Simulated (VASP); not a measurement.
Calculation: PBE GGA, VASP's PBE PAW potentials (set 64) (plane waves; VASP).

VASP input:

**KPOINTS**
```
Automatic mesh
0
Gamma
5 5 1
0 0 0
```

**POSCAR**
```
Au16Cl
1
    5.8764807549     0.0000000000     0.0000000000
    0.0000000000     5.8764807549     0.0000000000
    0.0000000000     0.0000000000    20.4913305392
Au Cl
16 1
Direct
  0.2500000000   0.2500000000   0.3479130000
  0.7500000000   0.2500000000   0.3479130000
  0.2500000000   0.7500000000   0.3479130000
  0.7500000000   0.7500000000   0.3479130000
  0.0000000000   0.0000000000   0.4493040000
  0.5000000000   0.0000000000   0.4493040000
  0.0000000000   0.5000000000   0.4493040000
  0.5000000000   0.5000000000   0.4493040000
  0.2500000000   0.2500000000   0.5506960000
  0.7500000000   0.2500000000   0.5506960000
  0.2500000000   0.7500000000   0.5506960000
  0.7500000000   0.7500000000   0.5506960000
  0.0000000000   0.0000000000   0.6520870000
  0.5000000000   0.0000000000   0.6520870000
  0.0000000000   0.5000000000   0.6520870000
  0.5000000000   0.5000000000   0.6520870000
  0.2500000000   0.2500000000   0.7230620000
```

**INCAR**
```
# general
SYSTEM   =  Au16Cl
PREC     =  Normal
ENCUT    =  400
LREAL    =  .False.
LASPH    =  .True.

# electronic loop
EDIFF    =  1E-5
NELM     =  100
NELMIN   =  4
ALGO     =  Normal
LMAXMIX  =  6

# smearing
ISMEAR   =  1
SIGMA    =  0.1

# functional
GGA      =  PE

# ions
IBRION   =  2
NSW      =  50
ISIF     =  2
EDIFFG   =  -0.03

# output
LWAVE    =  .True.
LCHARG   =  .False.

# other
LDIPOL   =  .True.
IDIPOL   =  3
DIPOL    =  0.5 0.5 0.5
```

POTCAR, in this order: Au Cl (PBE.64 set). Program: vasp_std.

Output of the run:

**OSZICAR**
```
...
DAV:  13    -0.502575981070E+02   -0.12488E-04   -0.67269E-06   891   0.101E-02    0.552E-03
DAV:  14    -0.502576047177E+02   -0.66107E-05   -0.12508E-06   806   0.402E-03
   2 F= -.50257605E+02 E0= -.50253567E+02  d E =-.401421E+00
       N       E                     dE             d eps       ncg     rms          rms(c)
DAV:   1    -0.502484707198E+02    0.91274E-02   -0.40398E+01  1308   0.158E+01    0.189E+00
DAV:   2    -0.503163038984E+02   -0.67833E-01   -0.86058E-01  1381   0.315E+00    0.947E-01
DAV:   3    -0.503240477969E+02   -0.77439E-02   -0.27879E-01  1391   0.307E+00    0.739E-01
DAV:   4    -0.503105096967E+02    0.13538E-01   -0.12302E-01  1412   0.223E+00    0.471E-01
DAV:   5    -0.503086732594E+02    0.18364E-02   -0.15665E-02  1507   0.655E-01    0.235E-01
DAV:   6    -0.503087373896E+02   -0.64130E-04   -0.33198E-03  1448   0.152E-01    0.891E-02
DAV:   7    -0.503087410188E+02   -0.36292E-05   -0.23736E-04  1540   0.681E-02    0.584E-02
DAV:   8    -0.503088004357E+02   -0.59417E-04   -0.11541E-04  1428   0.462E-02    0.242E-02
DAV:   9    -0.503088470169E+02   -0.46581E-04   -0.58874E-05  1446   0.239E-02    0.123E-02
DAV:  10    -0.503088669370E+02   -0.19920E-04   -0.91159E-06   942   0.114E-02    0.650E-03
DAV:  11    -0.503088876025E+02   -0.20666E-04   -0.24205E-06   830   0.405E-03    0.506E-03
DAV:  12    -0.503089259922E+02   -0.38390E-04   -0.58269E-06   850   0.565E-03    0.314E-03
DAV:  13    -0.503089453523E+02   -0.19360E-04   -0.39124E-06   886   0.658E-03    0.130E-03
DAV:  14    -0.503089602890E+02   -0.14937E-04   -0.27140E-06   865   0.308E-03    0.144E-03
DAV:  15    -0.503089616246E+02   -0.13356E-05   -0.37742E-07   843   0.138E-03
   3 F= -.50308962E+02 E0= -.50304809E+02  d E =-.452778E+00
       N       E                     dE             d eps       ncg     rms          rms(c)
DAV:   1    -0.503266268825E+02   -0.17667E-01   -0.83172E+00  1308   0.722E+00    0.969E-01
DAV:   2    -0.503448298158E+02   -0.18203E-01   -0.21288E-01  1386   0.150E+00    0.513E-01
DAV:   3    -0.503457280344E+02   -0.89822E-03   -0.49095E-02  1381   0.131E+00    0.260E-01
DAV:   4    -0.503444415702E+02    0.12865E-02   -0.36204E-02  1448   0.120E+00    0.304E-01
DAV:   5    -0.503430684520E+02    0.13731E-02   -0.56205E-03  1442   0.428E-01    0.124E-01
DAV:   6    -0.503430475306E+02    0.20921E-04   -0.12238E-03  1454   0.128E-01    0.584E-02
DAV:   7    -0.503430466630E+02    0.86767E-06   -0.69359E-05  1446   0.274E-02
   4 F= -.50343047E+02 E0= -.50338802E+02  d E =-.340850E-01
       N       E                     dE             d eps       ncg     rms          rms(c)
DAV:   1    -0.502818327362E+02    0.61215E-01   -0.48459E+01  1308   0.174E+01    0.212E+00
DAV:   2    -0.503884811267E+02   -0.10665E+00   -0.12446E+00  1383   0.356E+00    0.122E+00
DAV:   3    -0.503915511955E+02   -0.30701E-02   -0.26157E-01  1399   0.287E+00    0.606E-01
DAV:   4    -0.503864980450E+02    0.50532E-02   -0.19492E-01  1484   0.269E+00    0.754E-01
DAV:   5    -0.503783862862E+02    0.81118E-02   -0.37399E-02  1447   0.105E+00    0.291E-01
DAV:   6    -0.503785227099E+02   -0.13642E-03   -0.66721E-03  1467   0.262E-01    0.147E-01
DAV:   7    -0.503785261506E+02   -0.34407E-05   -0.36141E-04  1431   0.711E-02    0.788E-02
DAV:   8    -0.503785741404E+02   -0.47990E-04   -0.10692E-04  1430   0.496E-02    0.466E-02
DAV:   9    -0.503785925394E+02   -0.18399E-04   -0.81563E-05  1348   0.390E-02    0.163E-02
DAV:  10    -0.503786132870E+02   -0.20748E-04   -0.30343E-05  1155   0.202E-02    0.680E-03
DAV:  11    -0.503786296030E+02   -0.16316E-04   -0.51510E-06   796   0.650E-03    0.673E-03
DAV:  12    -0.503786401801E+02   -0.10577E-04   -0.12293E-06   822   0.313E-03    0.504E-03
DAV:  13    -0.503786633742E+02   -0.23194E-04   -0.37503E-06   852   0.651E-03    0.371E-03
DAV:  14    -0.503786718015E+02   -0.84273E-05   -0.18169E-06   862   0.281E-03
   5 F= -.50378672E+02 E0= -.50374221E+02  d E =-.697102E-01
       N       E                     dE             d eps       ncg     rms          rms(c)
DAV:   1    -0.503772850016E+02    0.13784E-02   -0.84886E+00  1308   0.738E+00    0.856E-01
DAV:   2    -0.503930618343E+02   -0.15777E-01   -0.17981E-01  1401   0.136E+00    0.362E-01
DAV:   3    -0.503935775412E+02   -0.51571E-03   -0.32435E-02  1376   0.105E+00    0.272E-01
DAV:   4    -0.503920866708E+02    0.14909E-02   -0.16245E-02  1464   0.801E-01    0.188E-01
DAV:   5    -0.503916790518E+02    0.40762E-03   -0.24895E-03  1444   0.242E-01    0.970E-02
DAV:   6    -0.503916801287E+02   -0.10769E-05   -0.49393E-04  1435   0.603E-02    0.430E-02
DAV:   7    -0.503916849686E+02   -0.48399E-05   -0.41096E-05  1284   0.216E-02
   6 F= -.50391685E+02 E0= -.50387097E+02  d E =-.130132E-01
       N       E                     dE             d eps       ncg     rms          rms(c)
DAV:   1    -0.503861686804E+02    0.55114E-02   -0.46880E+00  1308   0.548E+00    0.656E-01
DAV:   2    -0.503947991201E+02   -0.86304E-02   -0.98929E-02  1401   0.993E-01    0.260E-01
DAV:   3    -0.503950191082E+02   -0.21999E-03   -0.15143E-02  1391   0.709E-01    0.195E-01
DAV:   4    -0.503943454747E+02    0.67363E-03   -0.80802E-03  1472   0.564E-01    0.139E-01
DAV:   5    -0.503941133475E+02    0.23213E-03   -0.12902E-03  1426   0.176E-01    0.720E-02
DAV:   6    -0.503941169837E+02   -0.36361E-05   -0.27673E-04  1446   0.447E-02    0.325E-02
DAV:   7    -0.503941239112E+02   -0.69275E-05   -0.19571E-05  1044   0.155E-02
   7 F= -.50394124E+02 E0= -.50389398E+02  d E =-.154521E-01
       N       E                     dE             d eps       ncg     rms          rms(c)
DAV:   1    -0.503935155319E+02    0.60145E-03   -0.27172E+00  1308   0.419E+00    0.335E-01
DAV:   2    -0.503971248890E+02   -0.36094E-02   -0.38621E-02  1370   0.646E-01    0.150E-01
DAV:   3    -0.503969862252E+02    0.13866E-03   -0.12126E-03  1456   0.129E-01    0.108E-01
DAV:   4    -0.503969568026E+02    0.29423E-04   -0.50748E-04  1464   0.136E-01    0.821E-02
DAV:   5    -0.503969126816E+02    0.44121E-04   -0.70992E-04  1440   0.159E-01    0.415E-02
DAV:   6    -0.503968987726E+02    0.13909E-04   -0.22709E-04  1419   0.752E-02    0.132E-02
DAV:   7    -0.503969025876E+02   -0.38150E-05   -0.21813E-05  1058   0.150E-02
   8 F= -.50396903E+02 E0= -.50392082E+02  d E =-.277868E-02
       N       E                     dE             d eps       ncg     rms          rms(c)
DAV:   1    -0.503925774305E+02    0.43213E-02   -0.44409E+00  1308   0.535E+00    0.424E-01
DAV:   2    -0.503984768672E+02   -0.58994E-02   -0.62840E-02  1354   0.822E-01    0.189E-01
DAV:   3    -0.503982457791E+02    0.23109E-03   -0.18426E-03  1469   0.147E-01    0.138E-01
DAV:   4    -0.503981293809E+02    0.11640E-03   -0.23913E-04  1386   0.585E-02    0.861E-02
DAV:   5    -0.503981102872E+02    0.19094E-04   -0.34484E-04  1456   0.833E-02    0.319E-02
DAV:   6    -0.503981067531E+02    0.35341E-05   -0.21786E-04  1339   0.897E-02    0.152E-02
DAV:   7    -0.503981021822E+02    0.45709E-05   -0.37803E-05   867   0.384E-02
   9 F= -.50398102E+02 E0= -.50393199E+02  d E =-.397827E-02
       N       E                     dE             d eps       ncg     rms          rms(c)
DAV:   1    -0.503978193246E+02    0.28743E-03   -0.14819E+00  1308   0.310E+00    0.141E-01
DAV:   2    -0.503993095323E+02   -0.14902E-02   -0.15234E-02  1409   0.441E-01    0.771E-02
DAV:   3    -0.503992391595E+02    0.70373E-04   -0.49533E-04  1455   0.760E-02    0.568E-02
DAV:   4    -0.503992064465E+02    0.32713E-04   -0.13152E-04  1400   0.461E-02    0.237E-02
DAV:   5    -0.503992121617E+02   -0.57152E-05   -0.17628E-04  1206   0.778E-02    0.186E-02
DAV:   6    -0.503992017490E+02    0.10413E-04   -0.89826E-05   827   0.603E-02    0.635E-03
DAV:   7    -0.503992020486E+02   -0.29960E-06   -0.56059E-06   792   0.102E-02
  10 F= -.50399202E+02 E0= -.50394298E+02  d E =-.109987E-02
```

OUTCAR:
```
------------------------ aborting loop because EDIFF is reached ----------------------------------------
  FORCE on cell =-STRESS in cart. coord.  units (eV):
  Direction    XX          YY          ZZ          XY          YZ          ZX
  --------------------------------------------------------------------------------------
  Total       -7.9499440     -7.9499440      0.0941321      0.0000000     -0.0000000      0.0000000
  in kB      -17.9998902    -17.9998902      0.2131295      0.0000000     -0.0000000      0.0000000
  external PRESSURE =     -11.9288836 kB  Pullay stress =       0.0000000 kB
  volume of cell :      707.63
      direct lattice vectors                 reciprocal lattice vectors
     5.876480755  0.000000000  0.000000000     0.170169876  0.000000000  0.000000000
     0.000000000  5.876480755  0.000000000     0.000000000  0.170169876  0.000000000
     0.000000000  0.000000000 20.491330539     0.000000000  0.000000000  0.048801126
 POSITION                                       TOTAL-FORCE (eV/Angst)
 -----------------------------------------------------------------------------------
      1.46912      1.46912      7.15404        -0.000000      0.000000     -0.006396
      4.40736      1.46912      7.12376        -0.000000      0.000000     -0.006018
      1.46912      4.40736      7.12376        -0.000000      0.000000     -0.006018
      4.40736      4.40736      7.09607        -0.000000      0.000000     -0.008427
      5.86382      5.86382      9.18044        -0.000254     -0.000254     -0.011573
      2.95090      5.86382      9.18044         0.000254     -0.000254     -0.011573
      5.86382      2.95090      9.18044        -0.000254      0.000254     -0.011573
      2.95090      2.95090      9.18044         0.000254      0.000254     -0.011573
      1.46912      1.46912     11.24292        -0.000000      0.000000     -0.018963
      4.40736      1.46912     11.24835        -0.000000      0.000000      0.006966
      1.46912      4.40736     11.24835        -0.000000      0.000000      0.006966
      4.40736      4.40736     11.32627        -0.000000      0.000000      0.007123
      5.85394      5.85394     13.31654        -0.005644     -0.005644      0.021960
      2.96078      5.85394     13.31654         0.005644     -0.005644      0.021960
      5.85394      2.96078     13.31654        -0.005644      0.005644      0.021960
      2.96078      2.96078     13.31654         0.005644      0.005644      0.021960
      1.46912      1.46912     15.19569        -0.000000      0.000000     -0.016781
 -----------------------------------------------------------------------------------
    total drift:                                0.000000      0.000000      0.000009
  FREE ENERGIE OF THE ION-ELECTRON SYSTEM (eV)
  ---------------------------------------------------
  free  energy   TOTEN  =       -50.3992020486 eV

  energy  without entropy=      -50.3844906572  energy(sigma->0) =      -50.39429825

 reached required accuracy - stopping structural energy minimisation
```
(Selected blocks of OUTCAR.)

CONTCAR:
```
Au16Cl
   1.00000000000000
     5.8764807549000002    0.0000000000000000    0.0000000000000000
     0.0000000000000000    5.8764807549000002    0.0000000000000000
     0.0000000000000000    0.0000000000000000   20.4913305391999998
  Au              Cl
    16     1
Direct
     0.2500000000000000    0.2500000000000000    0.3491251403591827
     0.7500000000000000    0.2500000000000000    0.3476472691563405
     0.2500000000000000    0.7500000000000000    0.3476472691563405
     0.7500000000000000    0.7500000000000000    0.3462962505096316
     0.9978462635471533    0.9978462635471533    0.4480160489811787
     0.5021537364528467    0.9978462635471533    0.4480160489811787
     0.9978462635471533    0.5021537364528467    0.4480160489811787
     0.5021537364528467    0.5021537364528467    0.4480160489811787
     0.2500000000000000    0.2500000000000000    0.5486670610584765
     0.7500000000000000    0.2500000000000000    0.5489320969258471
     0.2500000000000000    0.7500000000000000    0.5489320969258471
     0.7500000000000000    0.7500000000000000    0.5527345293793240
     0.9961636381178847    0.9961636381178847    0.6498623264007249
     0.5038363618821153    0.9961636381178847    0.6498623264007249
     0.9961636381178847    0.5038363618821153    0.6498623264007249
     0.5038363618821153    0.5038363618821153    0.6498623264007249
     0.2500000000000000    0.2500000000000000    0.7415667850013937
```

### OUTCAR
```
 val. band max:        0.3680400635   @ k =   0.4000   0.2000   0.0000

 cond. band min:       0.5316156538   @ k =   0.4000   0.2000   0.0000


 Fermi energy:         0.5242162650

 k-point     1 :       0.0000    0.0000    0.0000
  band No.  band energies     occupation
      1     -14.2579      2.00000
      2      -8.1843      2.00000
      3      -6.7220      2.00000
      4      -5.9559      2.00000
      5      -5.9559      2.00000
      6      -5.9394      2.00000
      7      -5.9340      2.00000
      8      -5.7384      2.00000
      9      -5.6908      2.00000
     10      -5.6552      2.00000
     11      -5.5307      2.00000
     12      -5.4700      2.00000
     13      -5.4090      2.00000
     14      -5.4090      2.00000
     15      -5.0876      2.00000
     16      -5.0876      2.00000
     17      -5.0033      2.00000
     18      -4.9816      2.00000
     19      -4.9101      2.00000
     20      -4.8217      2.00000
     21      -4.7045      2.00000
     22      -4.4445      2.00000
     23      -4.4445      2.00000
     24      -4.2231      2.00000
     25      -3.9596      2.00000
     26      -3.9596      2.00000
     27      -3.9390      2.00000
     28      -3.9344      2.00000
     29      -3.8815      2.00000
     30      -3.7577      2.00000
     31      -3.7514      2.00000
     32      -3.7514      2.00000
     33      -3.7146      2.00000
     34      -3.6484      2.00000
     35      -3.6484      2.00000
     36      -3.6156      2.00000
     37      -3.6138      2.00000
     38      -3.5656      2.00000
     39      -3.5656      2.00000
     40      -3.3909      2.00000
     41      -3.3909      2.00000
     42      -3.2942      2.00000
     43      -3.0813      2.00000
     44      -3.0177      2.00000
     45      -3.0177      2.00000
     46      -2.9368      2.00000
     47      -2.9368      2.00000
     48      -2.9140      2.00000
     49      -2.8800      2.00000
     50      -2.7825      2.00000
     51      -2.7740      2.00000
...
```

Unless said otherwise, spin-orbit coupling is left out, though it shifts the bands of the heavy elements here.

The cell is a thin slab with vacuum, built from Au (fcc): (100) face, Cl adsorbed. It is a metal: the valence and conduction band edges in OUTCAR are only levels on either side of the Fermi energy on this coarse k-mesh, not the edges of a gap.
